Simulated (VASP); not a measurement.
These are LDA (Ceperley-Alder, Perdew-Zunger), VASP's LDA PAW potentials (set 64) (plane waves; VASP) values and carry that method's errors.

VASP ran on this input.

### KPOINTS
```
Automatic mesh
0
Gamma
9 9 9
0 0 0
```

### POSCAR
```
Mg2Sn
1
    0.0000000000     3.0589757736     3.0589757736
    3.0589757736    -0.0000000000     3.0589757736
    3.0589757736     3.0589757736     0.0000000000
Mg Sn
2 1
Direct
  0.2500000000   0.2500000000   0.2500000000
  0.7500000000   0.7500000000   0.7500000000
  0.0000000000   0.0000000000   0.0000000000
```

### INCAR
```
# general
SYSTEM  = Mg2Sn
PREC    = Accurate
ENCUT   = 500
LREAL   = .FALSE.
LASPH   = .TRUE.

# electronic loop
EDIFF   = 1E-6
NELM    = 100
ALGO    = Normal
LMAXMIX = 4

# smearing
ISMEAR  = 1
SIGMA   = 0.1

# ions
IBRION  = 2
NSW     = 40
ISIF    = 3
EDIFFG  = -0.02
PSTRESS = 300

# output
LWAVE   = .FALSE.
LCHARG  = .FALSE.
```

POTCAR, in this order: Mg Sn_d (LDA.64 set). Program: vasp_std.

Output

### OSZICAR
```
       N       E                     dE             d eps       ncg     rms          rms(c)
DAV:   1     0.967532753993E+02    0.96753E+02   -0.86749E+03   920   0.155E+03
DAV:   2    -0.894103730286E+00   -0.97647E+02   -0.95413E+02   965   0.353E+02
DAV:   3    -0.832341681733E+01   -0.74293E+01   -0.73600E+01  1135   0.880E+01
DAV:   4    -0.849966154269E+01   -0.17624E+00   -0.17620E+00  1078   0.153E+01
DAV:   5    -0.850691840953E+01   -0.72569E-02   -0.72567E-02  1272   0.284E+00    0.428E+00
DAV:   6    -0.821345928119E+01    0.29346E+00   -0.22588E-01  1090   0.231E+00    0.240E+00
DAV:   7    -0.810943240096E+01    0.10403E+00   -0.23173E-01  1025   0.370E+00    0.385E-01
DAV:   8    -0.810850129064E+01    0.93111E-03   -0.12839E-02  1145   0.132E+00    0.155E-01
DAV:   9    -0.810834938837E+01    0.15190E-03   -0.83361E-04  1130   0.343E-01    0.413E-02
DAV:  10    -0.810831673347E+01    0.32655E-04   -0.10663E-04  1025   0.929E-02    0.674E-03
DAV:  11    -0.810831706644E+01   -0.33297E-06   -0.45512E-06  1212   0.213E-02
   1 F= 0.26110411E+01 E0= 0.26110108E+01  d E =0.261104E+01
       N       E                     dE             d eps       ncg     rms          rms(c)
DAV:   1    -0.119862390519E+02   -0.38779E+01   -0.87528E+01  1160   0.143E+02    0.135E+01
DAV:   2    -0.698612489066E+01    0.50001E+01   -0.11127E+01  1075   0.788E+01    0.479E+00
DAV:   3    -0.632682271322E+01    0.65930E+00   -0.99157E-01  1151   0.183E+01    0.144E+00
DAV:   4    -0.624278876636E+01    0.84034E-01   -0.89012E-02  1367   0.292E+00    0.246E-01
DAV:   5    -0.623937919890E+01    0.34096E-02   -0.38066E-03  1115   0.987E-01    0.150E-01
DAV:   6    -0.623724351614E+01    0.21357E-02   -0.12275E-03  1380   0.382E-01    0.432E-02
DAV:   7    -0.623723172859E+01    0.11788E-04   -0.47335E-05  1065   0.771E-02    0.431E-03
DAV:   8    -0.623723045604E+01    0.12725E-05   -0.68469E-06  1145   0.429E-02    0.693E-04
DAV:   9    -0.623723047229E+01   -0.16251E-07   -0.12083E-07   545   0.409E-03
   2 F= 0.27704376E+01 E0= 0.27706259E+01  d E =0.159397E+00
       N       E                     dE             d eps       ncg     rms          rms(c)
DAV:   1    -0.936661041088E+01   -0.31294E+01   -0.40074E+01  1140   0.134E+02    0.699E+00
DAV:   2    -0.785915555663E+01    0.15075E+01   -0.28218E+00  1080   0.295E+01    0.310E+00
DAV:   3    -0.754319280941E+01    0.31596E+00   -0.90078E-01  1247   0.160E+01    0.647E-01
DAV:   4    -0.752334128750E+01    0.19852E-01   -0.44678E-02  1090   0.263E+00    0.226E-01
DAV:   5    -0.751975618630E+01    0.35851E-02   -0.27801E-03  1350   0.718E-01    0.945E-02
DAV:   6    -0.751900117941E+01    0.75501E-03   -0.13506E-03  1120   0.662E-01    0.257E-02
DAV:   7    -0.751896224804E+01    0.38931E-04   -0.39619E-05  1279   0.104E-01    0.113E-02
DAV:   8    -0.751896204678E+01    0.20126E-06   -0.31629E-06   995   0.310E-02
   3 F= 0.24842681E+01 E0= 0.24842693E+01  d E =-.126773E+00
       N       E                     dE             d eps       ncg     rms          rms(c)
DAV:   1    -0.750314598494E+01    0.15816E-01   -0.90100E-03  1155   0.175E+00    0.114E-01
DAV:   2    -0.750275501786E+01    0.39097E-03   -0.72419E-04  1090   0.508E-01    0.479E-02
DAV:   3    -0.750268163509E+01    0.73383E-04   -0.17466E-04  1213   0.235E-01    0.107E-02
DAV:   4    -0.750267610545E+01    0.55296E-05   -0.90077E-06   965   0.318E-02    0.282E-03
DAV:   5    -0.750267553144E+01    0.57401E-06   -0.28043E-07   475   0.655E-03
   4 F= 0.24841745E+01 E0= 0.24841804E+01  d E =-.126867E+00
```

**OUTCAR**
```
------------------------ aborting loop because EDIFF is reached ----------------------------------------
  FORCE on cell =-STRESS in cart. coord.  units (eV):
  Direction    XX          YY          ZZ          XY          YZ          ZX
  --------------------------------------------------------------------------------------
  Total        9.9853173      9.9853173      9.9853173      0.0000000     -0.0000000      0.0000000
  in kB      299.9539551    299.9539551    299.9539551      0.0000000     -0.0000000      0.0000000
  external PRESSURE =      -0.0460449 kB  Pullay stress =     300.0000000 kB
  volume of cell :       53.34
      direct lattice vectors                 reciprocal lattice vectors
    -0.000000000  2.987647031  2.987647031    -0.167355780  0.167355780  0.167355780
     2.987647031 -0.000000000  2.987647031     0.167355780 -0.167355780  0.167355780
     2.987647031  2.987647031  0.000000000     0.167355780  0.167355780 -0.167355780
  FREE ENERGIE OF THE ION-ELECTRON SYSTEM (eV)
  ---------------------------------------------------
  free  energy   TOTEN  =        -7.5026755314 eV

  energy  without entropy=       -7.5026579552  energy(sigma->0) =       -7.50266967
  enthalpy is  TOTEN    =         2.4841745418 eV   P V=        9.9868500733

 reached required accuracy - stopping structural energy minimisation
```
(Selected blocks of OUTCAR.)

CONTCAR:
```
Mg2Sn
   1.00000000000000
    -0.0000000000000000    2.9876470307968916    2.9876470307968916
     2.9876470307968916   -0.0000000000000000    2.9876470307968916
     2.9876470307968916    2.9876470307968916    0.0000000000000000
  Mg              Sn
     2     1
Direct
     0.2500000000000000    0.2500000000000000    0.2500000000000000
     0.7500000000000000    0.7500000000000000    0.7500000000000000
     1.0000000000000000    0.0000000000000000    1.0000000000000000
```

### OUTCAR
```
 val. band max:        7.1157690954   @ k =  -0.1111   0.1111   0.0000

 cond. band min:       7.1975157620   @ k =   0.0000   0.0000   0.0000


 Fermi energy:         7.1361211968

 k-point     1 :       0.0000    0.0000    0.0000
  band No.  band energies     occupation
      1     -14.0988      2.00000
      2     -14.0988      2.00000
      3     -14.0988      2.00000
      4     -14.0002      2.00000
      5     -14.0002      2.00000
      6      -3.9121      2.00000
      7       7.1975      0.14765
      8       7.1975      0.14765
      9       7.1975      0.14765
     10      10.0832      0.00000
     11      10.0832      0.00000
     12      10.0832      0.00000
     13      10.8035      0.00000

 k-point     2 :       0.1111    0.0000    0.0000
  band No.  band energies     occupation
      1     -14.0986      2.00000
      2     -14.0972      2.00000
      3     -14.0972      2.00000
      4     -14.0000      2.00000
      5     -14.0000      2.00000
      6      -3.7690      2.00000
      7       5.9964      2.00000
      8       7.0131      2.07091
      9       7.0131      2.07091
     10      10.1077      0.00000
     11      10.3877      0.00000
     12      10.3877      0.00000
     13      11.7931      0.00000

 k-point     3 :       0.2222    0.0000    0.0000
  band No.  band energies     occupation
      1     -14.0983      2.00000
      2     -14.0932      2.00000
      3     -14.0932      2.00000
      4     -13.9993      2.00000
      5     -13.9993      2.00000
      6      -3.3501      2.00000
      7       4.0967      2.00000
      8       6.6600      2.00000
      9       6.6600      2.00000
     10       9.8247      0.00000
     11      10.5686      0.00000
     12      10.5686      0.00000
     13      12.2465      0.00000

 k-point     4 :       0.3333    0.0000    0.0000
  band No.  band energies     occupation
      1     -14.0979      2.00000
      2     -14.0890      2.00000
      3     -14.0890      2.00000
...
```

Energy and stress use the plane-wave basis of the starting cell. Unless said otherwise, spin-orbit coupling is left out, though it shifts the bands of the heavy elements here.

The compound is Mg2Sn in the antifluorite structure. This run relaxes it under an external pressure of 30 GPa. Symmetry was kept, so distortions that lower it aren't found.
